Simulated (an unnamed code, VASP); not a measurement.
**One calculation of LaZn, two programs**

```
CELL_PARAMETERS angstrom
3.68918 0.00000 0.00000
0.00000 3.68918 0.00000
0.00000 0.00000 3.68918
ATOMIC_POSITIONS crystal
La 0.00000 0.00000 0.00000
Zn 0.50000 0.50000 0.50000
```

Alike in both runs: functional PBEsol; k mesh 12 × 12 × 12; occupations gaussian, width 0.1 eV; no spin polarisation.

The unnamed code relaxed the structure, and its values are those at the end. VASP's run is a single point on that final structure, the one shown.

|  | VASP | unnamed code |
| --- | --- | --- |
| version | VASP 6.6.1 | unnamed code |
| potentials or method | VASP PAW PBE potentials, release 64 (La, Zn) | scalar-relativistic, plane waves, PAW |
| plane-wave cutoff (eV) | 520 | 420 |
| valence electrons in the cell | 23 | 23 |

```tsv
	VASP	unnamed code	unnamed code less VASP
gap on the k mesh at the Fermi level (eV)	none	none	-
pressure (GPa)	0.0	0.0	0.00
```

A gap of «none» marks a metal or a gap that the smearing closes. With one functional, cell and mesh, what is left measures potentials, basis and numerics.

Caveats: the PAW data sets were made with another functional, which shifts forces and pressure a little (VASP). Spin-orbit coupling is left out, which matters for the levels of La.

How long it took:

- unnamed code: 9.8 s of wall time on 2 threads of an Arm Neoverse V2, started by `dft run input.yaml --threads 2 --pin off --max-ram 5632MiB --backend cpu --events-out ev --progress --plain --runs-dir out`.

Each run was timed once on a host shared with other jobs, which can slow it. The unnamed code's time covers its whole relaxation, of 4 steps. The unnamed code was a development build.
